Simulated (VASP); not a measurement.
Level of theory: PBE GGA, VASP's PBE PAW potentials (set 64) (plane waves; VASP).

A VASP calculation is set up with these files.

### INCAR
```
ALGO  =  Fast
EDIFF  =  1E-5
EDIFFG  =  -0.03
ENCUT  =  400
GGA  =  PE
IBRION  =  2
ISIF  =  2
ISMEAR  =  0
ISYM  =  0
LASPH  =  .TRUE.
LCHARG  =  .FALSE.
LMAXMIX  =  4
LREAL  =  Auto
LWAVE  =  .TRUE.
NELECT  =  258.0
NELM  =  100
NELMIN  =  4
NSW  =  60
PREC  =  Normal
SIGMA  =  0.05
SYSTEM  =  In31P32Si
```

### POSCAR
```
In31P32Si
1
   11.9995217336     0.0000000000     0.0000000000
    0.0000000000    11.9995217336    -0.0000000000
   -0.0000000000    -0.0000000000    11.9995217336
In P Si
31 32 1
Direct
  0.5000000000   0.0000000000   0.0000000000
  0.7500000000   0.2500000000   0.0000000000
  0.7500000000   0.0000000000   0.2500000000
  0.0000000000   0.0000000000   0.0000000000
  0.2500000000   0.2500000000   0.0000000000
  0.5000000000   0.5000000000   0.0000000000
  0.7500000000   0.7500000000   0.0000000000
  0.2500000000   0.0000000000   0.2500000000
  0.5000000000   0.2500000000   0.2500000000
  0.7500000000   0.5000000000   0.2500000000
  0.5000000000   0.0000000000   0.5000000000
  0.7500000000   0.2500000000   0.5000000000
  0.7500000000   0.0000000000   0.7500000000
  0.0000000000   0.5000000000   0.0000000000
  0.2500000000   0.7500000000   0.0000000000
  0.0000000000   0.2500000000   0.2500000000
  0.2500000000   0.5000000000   0.2500000000
  0.5000000000   0.7500000000   0.2500000000
  0.0000000000   0.0000000000   0.5000000000
  0.2500000000   0.2500000000   0.5000000000
  0.7500000000   0.7500000000   0.5000000000
  0.2500000000   0.0000000000   0.7500000000
  0.5000000000   0.2500000000   0.7500000000
  0.7500000000   0.5000000000   0.7500000000
  0.0000000000   0.7500000000   0.2500000000
  0.0000000000   0.5000000000   0.5000000000
  0.2500000000   0.7500000000   0.5000000000
  0.0000000000   0.2500000000   0.7500000000
  0.2500000000   0.5000000000   0.7500000000
  0.5000000000   0.7500000000   0.7500000000
  0.0000000000   0.7500000000   0.7500000000
  0.6250000000   0.1250000000   0.1250000000
  0.8750000000   0.3750000000   0.1250000000
  0.8750000000   0.1250000000   0.3750000000
  0.1250000000   0.1250000000   0.1250000000
  0.3750000000   0.3750000000   0.1250000000
  0.6250000000   0.6250000000   0.1250000000
  0.8750000000   0.8750000000   0.1250000000
  0.3750000000   0.1250000000   0.3750000000
  0.6253970000   0.3789800000   0.3783840000
  0.8750000000   0.6250000000   0.3750000000
  0.6250000000   0.1250000000   0.6250000000
  0.8750000000   0.3750000000   0.6250000000
  0.8750000000   0.1250000000   0.8750000000
  0.1250000000   0.6250000000   0.1250000000
  0.3750000000   0.8750000000   0.1250000000
  0.1250000000   0.3750000000   0.3750000000
  0.3759010000   0.6266260000   0.3753440000
  0.6250000000   0.8750000000   0.3750000000
  0.1250000000   0.1250000000   0.6250000000
  0.3760340000   0.3789900000   0.6264110000
  0.6229730000   0.6215120000   0.6264810000
  0.8750000000   0.8750000000   0.6250000000
  0.3750000000   0.1250000000   0.8750000000
  0.6250000000   0.3750000000   0.8750000000
  0.8750000000   0.6250000000   0.8750000000
  0.1250000000   0.8750000000   0.3750000000
  0.1250000000   0.6250000000   0.6250000000
  0.3750000000   0.8750000000   0.6250000000
  0.1250000000   0.3750000000   0.8750000000
  0.3750000000   0.6250000000   0.8750000000
  0.6250000000   0.8750000000   0.8750000000
  0.1250000000   0.8750000000   0.8750000000
  0.4995470000   0.4976530000   0.5032850000
```

### KPOINTS
```
Automatic mesh
0
gamma
 1 1 1
0 0 0
```

POTCAR, in this order: In P Si (PBE.64 set). Program: vasp_gam.

Output

OUTCAR:
```
 ion  position               nearest neighbor table
   1  0.500  0.000  0.000-  32 2.60  46 2.60  54 2.60  62 2.60
   2  0.750  0.250  0.000-  32 2.60  33 2.60  44 2.60  55 2.60
   3  0.750  0.000  0.250-  32 2.60  34 2.60  38 2.60  49 2.60
   4  0.000  0.000  0.000-  35 2.60  38 2.60  44 2.60  63 2.60
   5  0.250  0.250  0.000-  35 2.60  36 2.60  54 2.60  60 2.60
   6  0.500  0.500  0.000-  36 2.60  37 2.60  55 2.60  61 2.60
   7  0.750  0.750  0.000-  37 2.60  38 2.60  56 2.60  62 2.60
   8  0.250  0.000  0.250-  35 2.60  39 2.60  46 2.60  57 2.60
   9  0.500  0.250  0.250-  32 2.60  36 2.60  39 2.60  40 2.65
  10  0.750  0.500  0.250-  40 2.59  37 2.60  33 2.60  41 2.60
  11  0.500  0.000  0.500-  39 2.60  42 2.60  49 2.60  59 2.60
  12  0.750  0.250  0.500-  34 2.60  42 2.60  43 2.60  40 2.60
  13  0.750  0.000  0.750-  42 2.60  44 2.60  53 2.60  62 2.60
  14  0.000  0.500  0.000-  33 2.60  45 2.60  56 2.60  60 2.60
  15  0.250  0.750  0.000-  45 2.60  46 2.60  61 2.60  63 2.60
  16  0.000  0.250  0.250-  33 2.60  34 2.60  35 2.60  47 2.60
  17  0.250  0.500  0.250-  36 2.60  45 2.60  47 2.60  48 2.62
  18  0.500  0.750  0.250-  48 2.58  46 2.60  37 2.60  49 2.60
  19  0.000  0.000  0.500-  34 2.60  50 2.60  53 2.60  57 2.60
  20  0.250  0.250  0.500-  39 2.60  47 2.60  50 2.60  51 2.64
  21  0.750  0.750  0.500-  41 2.60  49 2.60  53 2.60  52 2.65
  22  0.250  0.000  0.750-  50 2.60  54 2.60  59 2.60  63 2.60
  23  0.500  0.250  0.750-  42 2.60  54 2.60  55 2.60  51 2.61
  24  0.750  0.500  0.750-  52 2.58  43 2.60  55 2.60  56 2.60
...
```

OSZICAR:
```
...
RMM:   6    -0.262484974032E+03   -0.56749E-04   -0.11263E-03   364   0.558E-02    0.382E-02
RMM:   7    -0.262484990214E+03   -0.16182E-04   -0.15596E-04   313   0.237E-02    0.203E-02
RMM:   8    -0.262484989497E+03    0.71620E-06   -0.30235E-05   223   0.105E-02
   4 F= -.26248499E+03 E0= -.26248499E+03  d E =-.131322E+00
       N       E                     dE             d eps       ncg     rms          rms(c)
DAV:   1    -0.262491451500E+03   -0.64613E-02   -0.10947E+00   360   0.167E+00    0.677E-01
RMM:   2    -0.262497711687E+03   -0.62602E-02   -0.81460E-02   324   0.540E-01    0.177E-01
RMM:   3    -0.262498911677E+03   -0.12000E-02   -0.17121E-02   333   0.252E-01    0.116E-01
RMM:   4    -0.262498974088E+03   -0.62411E-04   -0.27531E-03   352   0.107E-01    0.820E-02
RMM:   5    -0.262498963364E+03    0.10725E-04   -0.59817E-04   325   0.485E-02    0.182E-02
RMM:   6    -0.262498971708E+03   -0.83449E-05   -0.16897E-04   312   0.235E-02    0.139E-02
RMM:   7    -0.262498974475E+03   -0.27663E-05   -0.39259E-05   227   0.111E-02
   5 F= -.26249897E+03 E0= -.26249897E+03  d E =-.145307E+00
       N       E                     dE             d eps       ncg     rms          rms(c)
DAV:   1    -0.262536062571E+03   -0.37091E-01   -0.12345E+00   356   0.193E+00    0.709E-01
RMM:   2    -0.262542128965E+03   -0.60664E-02   -0.97053E-02   324   0.632E-01    0.177E-01
RMM:   3    -0.262543610678E+03   -0.14817E-02   -0.20983E-02   345   0.297E-01    0.140E-01
RMM:   4    -0.262543495239E+03    0.11544E-03   -0.26469E-03   327   0.122E-01    0.708E-02
RMM:   5    -0.262543537369E+03   -0.42130E-04   -0.11085E-03   326   0.661E-02    0.257E-02
RMM:   6    -0.262543538939E+03   -0.15705E-05   -0.29753E-04   347   0.321E-02    0.219E-02
RMM:   7    -0.262543545478E+03   -0.65385E-05   -0.71276E-05   293   0.159E-02
   6 F= -.26254355E+03 E0= -.26254355E+03  d E =-.445710E-01
       N       E                     dE             d eps       ncg     rms          rms(c)
DAV:   1    -0.262547459422E+03   -0.39205E-02   -0.27384E-01   374   0.911E-01    0.336E-01
RMM:   2    -0.262548842879E+03   -0.13835E-02   -0.21740E-02   324   0.300E-01    0.845E-02
RMM:   3    -0.262549172990E+03   -0.33011E-03   -0.46204E-03   344   0.141E-01    0.653E-02
RMM:   4    -0.262549152321E+03    0.20669E-04   -0.66796E-04   327   0.591E-02    0.298E-02
RMM:   5    -0.262549165006E+03   -0.12685E-04   -0.22118E-04   326   0.307E-02    0.117E-02
RMM:   6    -0.262549167300E+03   -0.22935E-05   -0.60876E-05   269   0.148E-02
   7 F= -.26254917E+03 E0= -.26254917E+03  d E =-.501928E-01
       N       E                     dE             d eps       ncg     rms          rms(c)
DAV:   1    -0.262554665245E+03   -0.55002E-02   -0.38841E-01   340   0.108E+00    0.388E-01
RMM:   2    -0.262556990953E+03   -0.23257E-02   -0.27563E-02   324   0.345E-01    0.860E-02
RMM:   3    -0.262557426875E+03   -0.43592E-03   -0.50078E-03   330   0.162E-01    0.717E-02
RMM:   4    -0.262557425385E+03    0.14908E-05   -0.77512E-04   332   0.711E-02    0.477E-02
RMM:   5    -0.262557421906E+03    0.34782E-05   -0.26625E-04   325   0.348E-02    0.901E-03
RMM:   6    -0.262557423077E+03   -0.11705E-05   -0.56525E-05   279   0.166E-02
   8 F= -.26255742E+03 E0= -.26255742E+03  d E =-.825578E-02
       N       E                     dE             d eps       ncg     rms          rms(c)
DAV:   1    -0.262557942685E+03   -0.52078E-03   -0.83588E-02   364   0.500E-01    0.181E-01
RMM:   2    -0.262558448948E+03   -0.50626E-03   -0.59933E-03   324   0.161E-01    0.400E-02
RMM:   3    -0.262558537682E+03   -0.88734E-04   -0.10577E-03   327   0.752E-02    0.331E-02
RMM:   4    -0.262558538107E+03   -0.42533E-06   -0.17631E-04   335   0.336E-02    0.219E-02
RMM:   5    -0.262558537963E+03    0.14462E-06   -0.52307E-05   281   0.158E-02
   9 F= -.26255854E+03 E0= -.26255854E+03  d E =-.937066E-02
       N       E                     dE             d eps       ncg     rms          rms(c)
DAV:   1    -0.262561288604E+03   -0.27505E-02   -0.14557E-01   340   0.667E-01    0.230E-01
RMM:   2    -0.262562106714E+03   -0.81811E-03   -0.11157E-02   324   0.218E-01    0.587E-02
RMM:   3    -0.262562310547E+03   -0.20383E-03   -0.26030E-03   356   0.103E-01    0.552E-02
RMM:   4    -0.262562282437E+03    0.28110E-04   -0.28234E-04   326   0.406E-02    0.288E-02
RMM:   5    -0.262562284056E+03   -0.16191E-05   -0.16985E-04   325   0.245E-02    0.118E-02
RMM:   6    -0.262562280057E+03    0.39994E-05   -0.25933E-05   204   0.115E-02
  10 F= -.26256228E+03 E0= -.26256228E+03  d E =-.374209E-02
       N       E                     dE             d eps       ncg     rms          rms(c)
DAV:   1    -0.262562487895E+03   -0.20384E-03   -0.72693E-02   358   0.472E-01    0.164E-01
RMM:   2    -0.262562921447E+03   -0.43355E-03   -0.57229E-03   324   0.156E-01    0.411E-02
RMM:   3    -0.262563022771E+03   -0.10132E-03   -0.12868E-03   356   0.733E-02    0.395E-02
RMM:   4    -0.262563008561E+03    0.14210E-04   -0.14404E-04   326   0.289E-02    0.205E-02
RMM:   5    -0.262563009284E+03   -0.72276E-06   -0.83697E-05   318   0.173E-02
  11 F= -.26256301E+03 E0= -.26256301E+03  d E =-.447132E-02
       N       E                     dE             d eps       ncg     rms          rms(c)
DAV:   1    -0.262563994907E+03   -0.98635E-03   -0.20847E-01   324   0.797E-01    0.241E-01
RMM:   2    -0.262565097056E+03   -0.11021E-02   -0.13430E-02   324   0.244E-01    0.530E-02
RMM:   3    -0.262565378519E+03   -0.28146E-03   -0.29234E-03   340   0.117E-01    0.640E-02
RMM:   4    -0.262565383916E+03   -0.53979E-05   -0.40983E-04   340   0.492E-02    0.486E-02
RMM:   5    -0.262565378478E+03    0.54381E-05   -0.29229E-04   324   0.299E-02    0.162E-02
RMM:   6    -0.262565374089E+03    0.43895E-05   -0.36393E-05   233   0.141E-02
  12 F= -.26256537E+03 E0= -.26256537E+03  d E =-.236480E-02
       N       E                     dE             d eps       ncg     rms          rms(c)
DAV:   1    -0.262565070931E+03    0.30755E-03   -0.12228E-01   356   0.612E-01    0.189E-01
RMM:   2    -0.262565713246E+03   -0.64232E-03   -0.80385E-03   324   0.188E-01    0.426E-02
RMM:   3    -0.262565897575E+03   -0.18433E-03   -0.18790E-03   346   0.917E-02    0.508E-02
RMM:   4    -0.262565902412E+03   -0.48379E-05   -0.24824E-04   338   0.377E-02    0.407E-02
RMM:   5    -0.262565895859E+03    0.65530E-05   -0.19886E-04   324   0.239E-02    0.116E-02
RMM:   6    -0.262565896428E+03   -0.56870E-06   -0.29388E-05   223   0.117E-02
  13 F= -.26256590E+03 E0= -.26256590E+03  d E =-.288714E-02
       N       E                     dE             d eps       ncg     rms          rms(c)
DAV:   1    -0.262565952919E+03   -0.57059E-04   -0.12775E-01   340   0.627E-01    0.213E-01
RMM:   2    -0.262566617926E+03   -0.66501E-03   -0.86597E-03   324   0.195E-01    0.484E-02
RMM:   3    -0.262566777822E+03   -0.15990E-03   -0.17597E-03   336   0.932E-02    0.456E-02
RMM:   4    -0.262566774445E+03    0.33770E-05   -0.24456E-04   326   0.397E-02    0.264E-02
RMM:   5    -0.262566776939E+03   -0.24942E-05   -0.10485E-04   321   0.211E-02    0.653E-03
RMM:   6    -0.262566776919E+03    0.19838E-07   -0.21045E-05   201   0.991E-03
  14 F= -.26256678E+03 E0= -.26256678E+03  d E =-.880491E-03
       N       E                     dE             d eps       ncg     rms          rms(c)
DAV:   1    -0.262566867343E+03   -0.90403E-04   -0.93141E-03   356   0.169E-01    0.567E-02
RMM:   2    -0.262566911783E+03   -0.44441E-04   -0.59983E-04   324   0.517E-02    0.132E-02
RMM:   3    -0.262566922794E+03   -0.11011E-04   -0.12240E-04   331   0.247E-02    0.109E-02
RMM:   4    -0.262566922588E+03    0.20583E-06   -0.17979E-05   196   0.106E-02
  15 F= -.26256692E+03 E0= -.26256692E+03  d E =-.102616E-02
```

### OUTCAR
```
------------------------ aborting loop because EDIFF is reached ----------------------------------------
  FORCE on cell =-STRESS in cart. coord.  units (eV):
  Direction    XX          YY          ZZ          XY          YZ          ZX
  --------------------------------------------------------------------------------------
  Total       13.6507402     13.6534788     13.6434990     -0.0182269      0.0585188      0.0307528
  in kB       12.6582880     12.6608276     12.6515733     -0.0169018      0.0542643      0.0285170
  external PRESSURE =      12.6568963 kB  Pullay stress =       0.0000000 kB
  volume of cell :     1727.79
      direct lattice vectors                 reciprocal lattice vectors
    11.999521734  0.000000000  0.000000000     0.083336655  0.000000000  0.000000000
     0.000000000 11.999521734  0.000000000     0.000000000  0.083336655  0.000000000
     0.000000000  0.000000000 11.999521734     0.000000000  0.000000000  0.083336655
  FREE ENERGIE OF THE ION-ELECTRON SYSTEM (eV)
  ---------------------------------------------------
  free  energy   TOTEN  =      -262.5669225882 eV

  energy  without entropy=     -262.5669225882  energy(sigma->0) =     -262.56692259

 reached required accuracy - stopping structural energy minimisation
```
(Selected blocks of OUTCAR.)

File CONTCAR:
```
In31P32Si
   1.00000000000000
    11.9995217336000000    0.0000000000000000    0.0000000000000000
     0.0000000000000000   11.9995217336000000    0.0000000000000000
     0.0000000000000000    0.0000000000000000   11.9995217336000000
  In              P               Si
    31    32     1
Direct
     0.4999850554143924    0.0003545240251704    0.0004314126091928
     0.7500583888052732    0.2499537620652468    0.0012657541947102
     0.7500874894203636    0.0011481337896334    0.2499541548609346
     0.0000006067821350    0.0001153013540256    0.0000809100801353
     0.2499775687707982    0.2499809716276078    0.9988959370716047
     0.5000012713638289    0.4999420064061878    0.0005623435417463
     0.7501413910682430    0.7500947636392271    0.9988417544813460
     0.2499498444220482    0.9988696227815974    0.2499361516836748
     0.4980854292055392    0.2533589800383969    0.2535691419527192
     0.7467438210562969    0.5023006881537291    0.2536325887867458
     0.5000144776155147    0.9998566598272568    0.4999334639304022
     0.7466696493903568    0.2533495246435034    0.5022342030186131
     0.7500598629589325    0.9988524282207165    0.7501958730074323
     0.9998058830141616    0.4999156933810004    0.0005179766184111
     0.2499240066280356    0.7500993467285898    0.0012632611139410
     0.9989083612192492    0.2499782810970581    0.2499616468552874
     0.2533141195647008    0.4981116158945471    0.2534062613521079
     0.5022452738441796    0.7467952881391026    0.2534123752916992
     0.9996255298706181    0.0000795414040159    0.4998456384865252
     0.2532702094692696    0.2532983222384717    0.4981828270469910
     0.7467774329268903    0.7466734486451733    0.4982429212669983
     0.2498590697652439    0.0012183545044845    0.7501088113629923
     0.5020740411844206    0.2533912027812192    0.7468502500560035
     0.7468060945105662    0.4978919304133088    0.7468303033827524
     0.0012000365109183    0.7501502535498189    0.2499575474078707
     0.0001450656151247    0.4999529220864645    0.4999252618111016
     0.2533765200807068    0.7469288100436314    0.5020618963634881
     0.0012449183566447    0.2498847773499732    0.7501472542632452
     0.2529603370484569    0.5022227972198386    0.7470053651121322
     0.4979718199756743    0.7467545731209874    0.7469786693530747
     0.9987571030275475    0.7501320150207622    0.7501067091351816
     0.6235733766765647    0.1276171890185346    0.1276834369093882
     0.8723224954753622    0.3765345924568265    0.1277338393760199
     0.8724226825560416    0.1275505213689777    0.3765821130306644
     0.1253251369039880    0.1253527010897593    0.1253570135772166
     0.3750670740520446    0.3750354036263777    0.1249008270136869
     0.6249438254231552    0.6249804866569534    0.1246512880322296
     0.8746952436915907    0.8747022251410633    0.1253504610290541
     0.3751689861754897    0.1246352001452296    0.3753909417219298
     0.6117279082578037    0.3884460706149858    0.3884724820319600
     0.8755694702787846    0.6251070188820009    0.3754100007682992
     0.6246893863235996    0.1245604434136940    0.6248910575537800
     0.8756864107527900    0.3750469069683001    0.6249371206414783
     0.8746311121098219    0.1254264911617230    0.8748553377476446
     0.1275075944608397    0.6235583912415067    0.1275790461697557
     0.3766322970264628    0.8725842740684941    0.1275477407074126
     0.1246977793646327    0.3751168967024541    0.3751934480096427
     0.3883210162298871    0.6118805809375711    0.3883582274553495
     0.6251498340373014    0.8753968739444342    0.3754090879069964
     0.1272715637087515    0.1273221225865538    0.6234401042872735
     0.3881184965332835    0.3884285445094428    0.6120581803108472
     0.6117755462264911    0.6117656031400295    0.6119508062210662
     0.8725025169294721    0.8726568187776448    0.6235213308471171
     0.3765521736779547    0.1274013700936951    0.8726227913159909
     0.6248492084669044    0.3751281715092445    0.8757599606138232
     0.8727006783718458    0.6233990133584782    0.8727162404224051
     0.1273315735464824    0.8727796746388574    0.3766072819535983
     0.1244390963634358    0.6251788973915704    0.6247408595218032
     0.3752387754444690    0.8755622671626353    0.6251248585145147
     0.1271678497184878    0.3765481246379084    0.8728855842767161
     0.3751728302431400    0.6248665013940080    0.8757992899370928
     0.6233871665233554    0.8727709165867567    0.8728851959168308
     0.1252520166426409    0.8746423727519270    0.8748740336201600
     0.4999201989209910    0.5001217938316205    0.5002763470591800
```

The cell is charged, with a uniform compensating background. The supercell is sampled at Γ alone, which is coarse: total energies, pressure and levels can be off, energies of defects by several tenths of an eV.

The cell is a supercell with a defect, built from InP (zinc blende): Si_In, charge -1. The run is not spin-polarised, so no state with unpaired spins was tried.
